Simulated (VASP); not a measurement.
OSZICAR of a VASP run on CdI₂ (1T layered):

**OSZICAR**
```
       N       E                     dE             d eps       ncg     rms          rms(c)
DAV:   1     0.141434408855E+03    0.14143E+03   -0.10084E+04   578   0.106E+03
DAV:   2     0.756313259678E+00   -0.14068E+03   -0.13806E+03   738   0.254E+02
DAV:   3    -0.658576639434E+01   -0.73421E+01   -0.73310E+01   658   0.613E+01
DAV:   4    -0.670437845394E+01   -0.11861E+00   -0.11860E+00   911   0.716E+00
DAV:   5    -0.670469918869E+01   -0.32073E-03   -0.32073E-03   718   0.377E-01    0.693E+00
DAV:   6    -0.639868717068E+01    0.30601E+00   -0.73457E-01   596   0.984E+00    0.564E+00
DAV:   7    -0.637384542393E+01    0.24842E-01   -0.22484E-01   686   0.321E+00    0.221E+00
DAV:   8    -0.637214624730E+01    0.16992E-02   -0.30904E-02   617   0.215E+00    0.402E-01
DAV:   9    -0.637189467242E+01    0.25157E-03   -0.28588E-03   674   0.646E-01    0.141E-01
DAV:  10    -0.637188899779E+01    0.56746E-05   -0.30214E-04   643   0.179E-01    0.381E-02
DAV:  11    -0.637189323895E+01   -0.42412E-05   -0.18946E-05   687   0.409E-02    0.176E-02
DAV:  12    -0.637189354363E+01   -0.30467E-06   -0.17514E-06   529   0.124E-02
   1 F= -.63718935E+01 E0= -.63718935E+01  d E =-.637189E+01
       N       E                     dE             d eps       ncg     rms          rms(c)
DAV:   1    -0.637523175251E+01   -0.33385E-02   -0.81337E-02   585   0.270E+00    0.386E-01
DAV:   2    -0.637259834890E+01    0.26334E-02   -0.66613E-03   592   0.995E-01    0.147E-01
DAV:   3    -0.637219358705E+01    0.40476E-03   -0.88672E-04   619   0.239E-01    0.110E-01
DAV:   4    -0.637212202262E+01    0.71564E-04   -0.11438E-04   610   0.685E-02    0.381E-02
DAV:   5    -0.637211823345E+01    0.37892E-05   -0.26674E-05   656   0.532E-02    0.167E-02
DAV:   6    -0.637211835141E+01   -0.11796E-06   -0.54381E-06   607   0.272E-02
   2 F= -.63721184E+01 E0= -.63721184E+01  d E =-.224808E-03
       N       E                     dE             d eps       ncg     rms          rms(c)
DAV:   1    -0.637218696751E+01   -0.68734E-04   -0.18941E-03   585   0.414E-01    0.597E-02
DAV:   2    -0.637212435617E+01    0.62611E-04   -0.15659E-04   590   0.153E-01    0.226E-02
DAV:   3    -0.637211499356E+01    0.93626E-05   -0.20743E-05   633   0.367E-02    0.171E-02
DAV:   4    -0.637211381491E+01    0.11787E-05   -0.26495E-06   513   0.106E-02    0.563E-03
DAV:   5    -0.637211395346E+01   -0.13855E-06   -0.67479E-07   295   0.816E-03
   3 F= -.63721140E+01 E0= -.63721140E+01  d E =-.220410E-03
       N       E                     dE             d eps       ncg     rms          rms(c)
DAV:   1    -0.637215241479E+01   -0.38600E-04   -0.88743E-04   585   0.281E-01    0.402E-02
DAV:   2    -0.637212403515E+01    0.28380E-04   -0.73042E-05   592   0.104E-01    0.161E-02
DAV:   3    -0.637211941342E+01    0.46217E-05   -0.94387E-06   604   0.248E-02    0.120E-02
DAV:   4    -0.637211805036E+01    0.13631E-05   -0.11891E-06   293   0.730E-03    0.330E-03
DAV:   5    -0.637211780404E+01    0.24633E-06   -0.41195E-07   292   0.566E-03
   4 F= -.63721178E+01 E0= -.63721178E+01  d E =-.224260E-03
       N       E                     dE             d eps       ncg     rms          rms(c)
DAV:   1    -0.637256917412E+01   -0.45112E-03   -0.19296E-02   592   0.101E+00    0.994E-02
DAV:   2    -0.637233363965E+01    0.23553E-03   -0.32332E-04   640   0.193E-01    0.553E-02
DAV:   3    -0.637223838084E+01    0.95259E-04   -0.13361E-04   656   0.917E-02    0.248E-02
DAV:   4    -0.637223030000E+01    0.80808E-05   -0.23113E-05   667   0.404E-02    0.743E-03
DAV:   5    -0.637223029474E+01    0.52596E-08   -0.13049E-06   348   0.121E-02
   5 F= -.63722303E+01 E0= -.63722303E+01  d E =-.112491E-03
```

### Question
Which electronic solver shows in the log?

### Answer
It is blocked Davidson (ALGO = Normal, or the opening steps of other solvers). The INCAR had ALGO = Normal.

### Question
Can the final energy be trusted as converged?

### Answer
The run converged. It stopped with EDIFF = 1E-6, NELM = 100, NSW = 60 and EDIFFG = -0.02 after 5 ionic steps (PBEsol GGA, plane waves, VASP's PBE PAW potentials (set 64)). Without a dispersion term in the relaxation, distances and binding between the weakly bound layers, chains or molecules are unreliable, and so is what depends on them.

The compound is CdI2 in the 1T layered structure. This run relaxes it. Symmetry was kept, so distortions that lower it aren't found. The start is the result of an earlier pass.
